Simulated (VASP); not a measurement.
# CeBS2 (R-3m) in VASP: further runs, part 2 of 3

VASP 6.6.1. The steps go on from the part before.

## (4) Single point, LDA

INCAR

```
  PREC = Accurate
  ENCUT = 520
  EDIFF = 1E-7
  ISMEAR = -5
  SIGMA = 0.1
  LREAL = F
  LASPH = T
  NELM = 100
  ALGO = Fast
  ISIF = 2
  LWAVE = F
  LCHARG = F
  NBANDS = 22
```

KPOINTS

```
regular mesh
0
Gamma
  6 6 6
```

POSCAR

```
CeBS2
1.0
    3.8209214700      0.0000000000      0.0000000000
   -1.9104602300      3.3090167600      0.0000000000
    0.0000000000     -2.2060074500      6.4976678700
Ce B S
1 1 2
Direct
    0.5000000000      0.0000000000      0.5000000000
    0.0000000000      0.0000000000      0.0000000000
    0.2414600000      0.4829200000      0.7243800000
    0.7585400000      0.5170800000      0.2756200000
```

Potentials or basis: VASP PAW LDA potentials, release 64 (Ce, B, S).

On the command line:

```console
$ cat potpaw_LDA.64/Ce/POTCAR potpaw_LDA.64/B/POTCAR potpaw_LDA.64/S/POTCAR > POTCAR
$ mpirun -np 1 vasp_std > vasp.out
```

OUTCAR:

```text
PREC = Accurate
   ENCUT = 520
   EDIFF = 1E-7
   ISMEAR = -5
   LREAL = F
   LASPH = T
   NELM = 100
   ISIF = 2

 ion  position               nearest neighbor table
   1  0.500  0.000  0.500-   4 2.64   3 2.64   4 2.64   3 2.64   3 2.64   4 2.64
   2  0.000  0.000  0.000-
   3  0.241  0.483  0.724-   1 2.64   1 2.64   1 2.64
   4  0.759  0.517  0.276-   1 2.64   1 2.64   1 2.64

  LATTYP: Found a trigonal (rhomboedric) cell.
 ALAT       =     6.8619353406
 COS(alpha) =     0.8449708834

  Lattice vectors:

 A1 = (   0.0000000000,  -2.2060074500,   6.4976678700)
 A2 = (   1.9104612400,   1.1030093100,   6.4976678700)
 A3 = (  -1.9104602300,   1.1030093100,   6.4976678700)

Analysis of symmetry for initial positions (statically):
=====================================================================
 Subroutine PRICEL returns:
 Original cell was already a primitive cell.

 Routine SETGRP: Setting up the symmetry group for a
 trigonal (rhombohedral) supercell.

 Subroutine GETGRP returns: Found 12 space group operations
 (whereof 12 operations were pure point group operations)
 out of a pool of 12 trial point group operations.

The static configuration has the point symmetry D_3d.

Analysis of symmetry for dynamics (positions and initial velocities):
=====================================================================
 Subroutine PRICEL returns:
 Original cell was already a primitive cell.

 Routine SETGRP: Setting up the symmetry group for a
 trigonal (rhombohedral) supercell.

 Subroutine GETGRP returns: Found 12 space group operations
 (whereof 12 operations were pure point group operations)
 out of a pool of 12 trial point group operations.

The dynamic configuration has the point symmetry D_3d.

 Subroutine INISYM returns: Found 12 space group operations
 (whereof 12 operations are pure point group operations),
 and found     1 'primitive' translations
[... 119 lines left out ...]
   IMIX   =      4    mixing-type and parameters
     AMIX     =   0.40;   BMIX     =  1.00
     AMIX_MAG =   1.60;   BMIX_MAG =  1.00
  volume/ion in A,a.u.               =      20.54       138.60
  Fermi-wavevector in a.u.,A,eV,Ry     =   1.129764  2.134945 17.366036  1.276368
  Thomas-Fermi vector in A             =   2.266459
   LORBIT       =      0    0 simple, 1 ext, 2 COOP (PROOUT), +10 PAW based schemes
   GGA     = CA    functional components
   LHFCALC =     F    Hartree Fock is set to
   AEXX    =    0.0000 exact exchange contribution
   IVDW    =     0    specifies the selected vdW correction
   LEPSILON=     F    determine dielectric tensor
   LRPA    =     F    only Hartree local field effects (RPA)
 non-spin polarized calculation
 RMM-DIIS sequential band-by-band and
 Fermi weights with tetrahedron method with Bloechl corrections
  energy-cutoff  :      520.00
  volume of cell :       82.15
 maximum number of plane-waves:      2231
   NGX = 15   NGY = 15   NGZ = 25

 number of electron      27.0000000 magnetization

 Free energy of the ion-electron system (eV)
  ---------------------------------------------------
  ext. energy  EPLUGINS =         0.00000000
  ---------------------------------------------------
  free energy    TOTEN  =       -23.65817905 eV

  energy without entropy =      -23.65817905  energy(sigma->0) =      -23.65817905

 E-fermi :   6.0360     XC(G=0): -10.2361

 val. band max:        6.0418184987   @ k =   0.1667   0.0000   0.3333
 cond. band min:       6.0185375238   @ k =   0.1667   0.1667   0.0000
 fundamental gap:     -0.0232809749
 Fermi energy:         6.0360068215

 k-point     1 :       0.0000    0.0000    0.0000
  band No.  band energies     occupation
      1     -28.4379      2.00000
      2     -12.1851      2.00000
      3     -11.0852      2.00000
      4     -11.0852      2.00000
      5      -7.7305      2.00000
      6      -5.8327      2.00000
[... 589 lines left out ...]
     21       7.3094      0.00000
     22       7.7720      0.00000

 [... further k-points ...]

------------------------ aborting loop because EDIFF is reached ----------------------------------------

  FORCE on cell =-STRESS in cart. coord.  units (eV):
  Direction    XX          YY          ZZ          XY          YZ          ZX
  --------------------------------------------------------------------------------------
  -------------------------------------------------------------------------------------
  Total        3.4658262      3.4658298      0.2052431      0.0000005      0.0000001      0.0000000
  in kB       67.5916081     67.5916776      4.0027144      0.0000103      0.0000023      0.0000002
  external PRESSURE =      46.3953334 kB  Pullay stress =       0.0000000 kB

 VOLUME and BASIS-vectors are now :
 -----------------------------------------------------------------------------
  energy-cutoff  :      520.00
  volume of cell :       82.15
      direct lattice vectors                 reciprocal lattice vectors
     3.820921470  0.000000000  0.000000000     0.261716973  0.151102247  0.051300357
    -1.910460230  3.309016760  0.000000000     0.000000000  0.302204574  0.102600741
     0.000000000 -2.206007450  6.497667870     0.000000000  0.000000000  0.153901372

 POSITION                                       TOTAL-FORCE (eV/Angst)
 -----------------------------------------------------------------------------------
      1.91046     -1.10300      3.24883         0.000000      0.000000      0.000000
      0.00000      0.00000      0.00000        -0.000000      0.000000      0.000000
      0.00000      0.00000      4.70678         0.000000      0.000001      1.572779
      1.91046      1.10301      1.79089        -0.000000     -0.000001     -1.572779
 -----------------------------------------------------------------------------------
    total drift:                               -0.000000     -0.000000      0.000000

  FREE ENERGIE OF THE ION-ELECTRON SYSTEM (eV)
  ---------------------------------------------------
  free  energy   TOTEN  =       -23.6581790546 eV

  energy  without entropy=      -23.6581790546  energy(sigma->0) =      -23.65817905
```

OSZICAR:

```text
N       E                     dE             d eps       ncg     rms          rms(c)
DAV:   1     0.199539191629E+03    0.19954E+03   -0.11486E+04  1408   0.123E+03
DAV:   2     0.816254088849E+01   -0.19138E+03   -0.16820E+03  1792   0.242E+02
DAV:   3    -0.240710637708E+02   -0.32234E+02   -0.30864E+02  1754   0.104E+02
[... 41 lines left out ...]
RMM:  45    -0.236581785588E+02   -0.17750E-06   -0.17384E-06  1082   0.313E-03    0.524E-03
RMM:  46    -0.236581787033E+02   -0.14448E-06   -0.14103E-06  1051   0.286E-03    0.583E-03
RMM:  47    -0.236581788393E+02   -0.13604E-06   -0.13193E-06  1008   0.263E-03    0.578E-03
RMM:  48    -0.236581789548E+02   -0.11544E-06   -0.11602E-06   984   0.242E-03    0.618E-03
RMM:  49    -0.236581790546E+02   -0.99814E-07   -0.98776E-07   953   0.218E-03
   1 F= -.23658179E+02 E0= -.23658179E+02  d E =0.000000E+00
```

stdout:

```text
POSCAR found type information on POSCAR CeB S
 POSCAR found :  3 types and       4 ions
 scaLAPACK will be used
 LDA part: xc-table for (Slater(with rela. corr.)+CA(PZ))
 , standard interpolation
[... 45 lines left out ...]
|           W    W  A    A  R    R  N    N  II  N    N   GGGG   !!!           |
|                                                                             |
|     Tetrahedron method does not include variations of the Fermi             |
|     occupations, so forces and stress will be inaccurate. We suggest        |
|     using a different smearing scheme ISMEAR = 1 or 2 for metals in         |
|     relaxations.                                                            |
|                                                                             |
 -----------------------------------------------------------------------------
```

Run time: 93 s. Hardware: 1 thread of Intel Xeon 6975P-C (Granite Rapids), shared host; peak memory 0.23 GiB.

Results:

| Quantity | Value |
| --- | --- |
| Free energy | -23.6582 eV |
| Pressure | 4.6 GPa |
| Largest force | 1.573 eV/Å |
| Band gap on the k mesh | none (metal or under the smearing width) |

Forces on the atoms (eV/Å):
```
Ce   0.000  0.000  0.000
B    0.000  0.000  0.000
S    0.000  0.000  1.573
S    0.000  0.000 -1.573
```

Levels at points of the mesh, in eV from the Fermi level:
```
           k point  band 9  band 10  band 11  band 12  band 13  band 14  band 15  band 16  band 17  band 18
(0.00, 0.00, 0.00)   -4.19    -3.33    -2.61    -2.61    -2.52     0.16     0.35     0.35     0.66     0.85
(0.50, 0.00, 0.00)   -4.88    -4.24    -2.63    -2.47    -1.43     0.21     0.22     0.39     0.44     0.47
(0.00, 0.50, 0.00)   -3.96    -3.71    -3.52    -3.06    -2.97     0.06     0.18     0.27     0.30     0.38
(0.00, 0.00, 0.50)   -4.19    -4.19    -2.55    -2.55    -1.16     0.14     0.38     0.38     0.66     1.15
```

Caveat: the run has no spin polarisation; without U or exact exchange the f levels are misplaced, which can close gaps and shift moments and volumes; forces of over 1 eV/Å show positions far from the minimum, so gaps and moduli don't describe the material at rest; tetrahedron occupations give inexact forces and stress in metals. Spin polarisation is off, so any magnetic state and its effect on volume and gap are missing.

[end of part 2 of 3]
